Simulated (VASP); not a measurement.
# Ge2H in VASP: a series of runs

Runs on Ge2H. Level: PBEsol. Tasks: single point.

Program: VASP 6.6.1. These are calculated values, not measurements. Logs are shortened: lines on timing, memory, paths and dates and some standing lists are left out, and cuts for length are marked.

## 1. The cell of the first run

The cell holds a slab with vacuum, 6 atoms: a = 4.001 Å, b = 4.001 Å, c = 20.100 Å, α = 90.00°, β = 90.00°, γ = 120.00°.

## 2. Single point, PBEsol

Input file INCAR:

```
SYSTEM = Ge2H
PREC = Accurate ; ENCUT = 520
EDIFF = 1E-7 ; ISMEAR = 0
SIGMA = 0.01 ; LREAL = .FALSE.
LASPH = .TRUE. ; NELM = 80
ALGO = Normal ; ISIF = 2
LWAVE = .FALSE. ; LCHARG = .FALSE.
GGA = PS ; NBANDS = 38
LUSENCCL = .FALSE.
```

Input file KPOINTS:

```
regular mesh
0
G
  6 6 1
  0 0 0
```

Input file POSCAR:

```
Ge2H
1.0
    4.0008101680      0.0000000000      0.0000000000
   -2.0004050840      3.4648032412      0.0000000000
    0.0000000000      0.0000000000     20.1000000000
Ge H
4 2
Direct
    0.3333333333      0.6666666667      0.4005619002
    0.0000000000      0.0000000000      0.4394138465
    0.0000000000      0.0000000000      0.5605861535
    0.6666666667      0.3333333333      0.5994380998
    0.3333333333      0.6666666667      0.3233647974
    0.6666666667      0.3333333333      0.6766352026
```

Potentials or basis: VASP PAW PBE potentials, release 64 (Ge_d, H).

Run with:

```sh
$ cat potpaw_PBE.64/Ge_d/POTCAR potpaw_PBE.64/H/POTCAR > POTCAR
$ mpirun -np 1 vasp_std > vasp.out
```

OUTCAR:

```text
SYSTEM = Ge2H
   PREC = Accurate
   ENCUT = 520
   EDIFF = 1E-7
   ISMEAR = 0
   LREAL = .FALSE.
   LASPH = .TRUE.
   NELM = 80
   ISIF = 2
   GGA = PS

 ion  position               nearest neighbor table
   1  0.333  0.667  0.401-   5 1.55   2 2.44   2 2.44   2 2.44
   2  0.000  0.000  0.439-   3 2.44   1 2.44   1 2.44   1 2.44
   3  0.000  0.000  0.561-   2 2.44   4 2.44   4 2.44   4 2.44
   4  0.667  0.333  0.599-   6 1.55   3 2.44   3 2.44   3 2.44
   5  0.333  0.667  0.323-   1 1.55
   6  0.667  0.333  0.677-   4 1.55

  LATTYP: Found a hexagonal cell.
 ALAT       =     4.0008101680
 C/A-ratio  =     5.0239824326

  Lattice vectors:

 A1 = (   4.0008101680,   0.0000000000,   0.0000000000)
 A2 = (  -2.0004050840,   3.4648032412,   0.0000000000)
 A3 = (   0.0000000000,   0.0000000000,  20.1000000000)

Analysis of symmetry for initial positions (statically):
=====================================================================
 Subroutine PRICEL returns:
 Original cell was already a primitive cell.

 Routine SETGRP: Setting up the symmetry group for a
 hexagonal supercell.

 Subroutine GETGRP returns: Found 12 space group operations
 (whereof 12 operations were pure point group operations)
 out of a pool of 24 trial point group operations.

The static configuration has the point symmetry D_3d.

Analysis of symmetry for dynamics (positions and initial velocities):
=====================================================================
 Subroutine PRICEL returns:
 Original cell was already a primitive cell.

 Routine SETGRP: Setting up the symmetry group for a
 hexagonal supercell.

 Subroutine GETGRP returns: Found 12 space group operations
 (whereof 12 operations were pure point group operations)
 out of a pool of 24 trial point group operations.

The dynamic configuration has the point symmetry D_3d.

 Subroutine INISYM returns: Found 12 space group operations
 (whereof 12 operations are pure point group operations),
 and found     1 'primitive' translations

----------------------------------------------------------------------------------------

                                     Primitive cell

[... 78 lines left out ...]
   ENCUT  =  520.0 eV  38.22 Ry    6.18 a.u.   7.44  7.44 37.37*2*pi/ulx,y,z
   NELM   =     80;   NELMIN=  2; NELMDL= -5     # of ELM steps
   EDIFF  = 0.1E-06   stopping-criterion for ELM
   LREAL  =      F    real-space projection
   EDIFFG = 0.1E-05   stopping-criterion for IOM
   NSW    =      0    number of steps for IOM
   IBRION =     -1    ionic relax: 0-MD 1-quasi-New 2-CG
   NFREE  =      0    steps in history (QN), initial steepest desc. (CG)
   ISIF   =      2    stress and relaxation
   ISYM   =      2    0-nonsym 1-usesym 2-fastsym
   POTIM  = 0.5000    time-step for ionic-motion
   TEBEG  =    0.0;   TEEND  =   0.0 temperature during run
   PSTRESS=    0.0 pullay stress
   NELECT =      58.0000    total number of electrons
   NUPDOWN=      -1.0000    fix difference up-down
   EMIN   =  10.00;   EMAX   =-10.00  energy-range for DOS
   EFERMI =   0.00;   METHOD = LEGACY
   ISMEAR =     0;   SIGMA  =   0.01  broadening in eV -4-tet -1-fermi 0-gaus
   EFERMI_NEDOS =   21; number of points for ismear=-14 and -15
   IALGO  =     38    algorithm
   IMIX   =      4    mixing-type and parameters
     AMIX     =   0.40;   BMIX     =  1.00
     AMIX_MAG =   1.60;   BMIX_MAG =  1.00
  volume/ion in A,a.u.               =      46.44       313.38
  Fermi-wavevector in a.u.,A,eV,Ry     =   0.970234  1.833477 12.807908  0.941355
  Thomas-Fermi vector in A             =   2.100353
   LORBIT       =      0    0 simple, 1 ext, 2 COOP (PROOUT), +10 PAW based schemes
   GGA     = PS    functional components
   LHFCALC =     F    Hartree Fock is set to
   AEXX    =    0.0000 exact exchange contribution
   IVDW    =     0    specifies the selected vdW correction
   LEPSILON=     F    determine dielectric tensor
   LRPA    =     F    only Hartree local field effects (RPA)
 non-spin polarized calculation
 Gauss-broadening in eV      SIGMA  =   0.01
  energy-cutoff  :      520.00
  volume of cell :      278.63
 maximum number of plane-waves:      7557
 NGX is ok and might be reduce to    30
   NGX = 15   NGY = 15   NGZ = 75

 number of electron      58.0000017 magnetization

 Free energy of the ion-electron system (eV)
  ---------------------------------------------------
  ext. energy  EPLUGINS =         0.00000000
  ---------------------------------------------------
  free energy    TOTEN  =       -25.74191632 eV

  energy without entropy =      -25.74191632  energy(sigma->0) =      -25.74191632

 E-fermi :  -1.4236     XC(G=0):  -4.1942

 val. band max:       -1.4885825043   @ k =   0.0000   0.0000   0.0000
 cond. band min:      -0.7713359671   @ k =   0.0000   0.0000   0.0000
 fundamental gap:      0.7172465373
 Fermi energy:        -1.4235775515

 k-point     1 :       0.0000    0.0000    0.0000
  band No.  band energies     occupation
      1     -25.8529      2.00000
      2     -25.8529      2.00000
      3     -25.8365      2.00000
      4     -25.8365      2.00000
      5     -25.8321      2.00000
      6     -25.7760      2.00000
[... 276 lines left out ...]
     37       4.9175      0.00000
     38       5.2324      0.00000

------------------------ aborting loop because EDIFF is reached ----------------------------------------

  FORCE on cell =-STRESS in cart. coord.  units (eV):
  Direction    XX          YY          ZZ          XY          YZ          ZX
  --------------------------------------------------------------------------------------
  -------------------------------------------------------------------------------------
  Total        0.1000315      0.1000315     -0.1224254     -0.0000000      0.0000000      0.0000000
  in kB        0.5752076      0.5752076     -0.7039790     -0.0000000      0.0000000      0.0000000
  external PRESSURE =       0.1488121 kB  Pullay stress =       0.0000000 kB

 VOLUME and BASIS-vectors are now :
 -----------------------------------------------------------------------------
  energy-cutoff  :      520.00
  volume of cell :      278.63
      direct lattice vectors                 reciprocal lattice vectors
     4.000810168  0.000000000  0.000000000     0.249949375  0.144308339 -0.000000000
    -2.000405084  3.464803241  0.000000000     0.000000000  0.288616678  0.000000000
     0.000000000  0.000000000 20.100000000     0.000000000 -0.000000000  0.049751244

 POSITION                                       TOTAL-FORCE (eV/Angst)
 -----------------------------------------------------------------------------------
     -0.00000      2.30987      8.05129        -0.000000      0.000000     -0.017209
      0.00000      0.00000      8.83222         0.000000     -0.000000      0.006624
      0.00000      0.00000     11.26778        -0.000000      0.000000     -0.006624
      2.00041      1.15493     12.04871         0.000000     -0.000000      0.017209
     -0.00000      2.30987      6.49963        -0.000000      0.000000      0.018889
      2.00041      1.15493     13.60037        -0.000000      0.000000     -0.018889
 -----------------------------------------------------------------------------------
    total drift:                                0.000000     -0.000000     -0.000000

  FREE ENERGIE OF THE ION-ELECTRON SYSTEM (eV)
  ---------------------------------------------------
  free  energy   TOTEN  =       -25.7419163158 eV

  energy  without entropy=      -25.7419163158  energy(sigma->0) =      -25.74191632
```

OSZICAR:

```text
N       E                     dE             d eps       ncg     rms          rms(c)
DAV:   1     0.519466647514E+03    0.51947E+03   -0.30395E+04   638   0.254E+03
DAV:   2     0.575916646462E+02   -0.46187E+03   -0.44719E+03   596   0.676E+02
DAV:   3    -0.224302577675E+02   -0.80022E+02   -0.79622E+02   718   0.189E+02
[... 16 lines left out ...]
DAV:  20    -0.257419106824E+02   -0.71300E-05   -0.61124E-07   598   0.189E-02    0.380E-04
DAV:  21    -0.257419149781E+02   -0.42957E-05   -0.26281E-07   426   0.923E-03    0.166E-04
DAV:  22    -0.257419159804E+02   -0.10023E-05   -0.70479E-08   448   0.555E-03    0.104E-04
DAV:  23    -0.257419162783E+02   -0.29786E-06   -0.30127E-08   418   0.346E-03    0.576E-05
DAV:  24    -0.257419163158E+02   -0.37577E-07   -0.12767E-08   424   0.255E-03
   1 F= -.25741916E+02 E0= -.25741916E+02  d E =-.138952E-21
```

It used 63 s of CPU time on 1 × NVIDIA H100 80GB with 1 thread of AMD EPYC 7R13 Processor (Zen 3), with other jobs on the host.

Results:

| Property | Result |
| --- | --- |
| Free energy | -25.7419 eV |
| Largest force | 0.019 eV/Å |
| Band gap on the k mesh | 0.72 eV, direct |

Forces on the atoms (eV/Å):
```
Ge   0.000  0.000 -0.017
Ge   0.000  0.000  0.007
Ge   0.000  0.000 -0.007
Ge   0.000  0.000  0.017
H    0.000  0.000  0.019
H    0.000  0.000 -0.019
```

Caveat: the PAW data sets were made with another functional, which shifts forces and pressure a little.

## 3. Single point, PBEsol

This run uses another cell than the first one, of 62.61 Å³/atom, 1.348 times its volume.

Input file INCAR:

```
SYSTEM = Ge2H
PREC = Accurate
ENCUT = 520
EDIFF = 1E-6
ISMEAR = 0
SIGMA = 0.01
LREAL = .False.
LASPH = .True.
NELM = 100
ALGO = Normal
ISIF = 2
LWAVE = .False.
LCHARG = .False.
GGA = PS
NBANDS = 38
LUSENCCL = .False.
```

Input file KPOINTS:

```
regular mesh
0
Gamma
  6 6 1
  0 0 0
```

Input file POSCAR:

```
Ge2H
1.0
    4.0008101680      0.0000000000      0.0000000000
   -2.0004050840      3.4648032412      0.0000000000
    0.0000000000      0.0000000000     27.1000000000
Ge H
4 2
Direct
    0.3333333333      0.6666666667      0.4262470182
    0.0000000000      0.0000000000      0.4550634064
    0.0000000000      0.0000000000      0.5449365936
    0.6666666667      0.3333333333      0.5737529818
    0.3333333333      0.6666666667      0.3689901265
    0.6666666667      0.3333333333      0.6310098735
```

Potentials or basis: VASP PAW PBE potentials, release 64 (Ge_d, H).

Run with:

```sh
$ cat potpaw_PBE.64/Ge_d/POTCAR potpaw_PBE.64/H/POTCAR > POTCAR
$ mpirun -np 1 vasp_std > vasp.out
```

It used 40 s of CPU time on 1 × NVIDIA H100 80GB with 1 thread of AMD EPYC 7R13 Processor (Zen 3), on a shared host.

The run converged. Its results:

```
Free energy            : -25.7415 eV
Largest force          : 0.020 eV/Å
Band gap on the k mesh : 0.72 eV, direct
```

Forces in eV/Å, atoms in the order of the input:
```
Ge   0.000  0.000 -0.020
Ge   0.000  0.000  0.006
Ge   0.000  0.000 -0.006
Ge   0.000  0.000  0.020
H    0.000  0.000  0.019
H    0.000  0.000 -0.019
```

Levels at points of the mesh, in eV from the valence-band top:
| k point | band 27 | band 28 | band 29 | band 30 | band 31 | band 32 |
| --- | --- | --- | --- | --- | --- | --- |
| (0.00, 0.00, 0.00) | -0.74 | 0.00 | 0.00 | 0.72 | 1.07 | 3.21 |
| (0.50, 0.00, 0.00) | -2.37 | -2.19 | -1.48 | 1.38 | 1.55 | 2.41 |

Caveat: the PAW data sets were made with another functional, which shifts forces and pressure a little.
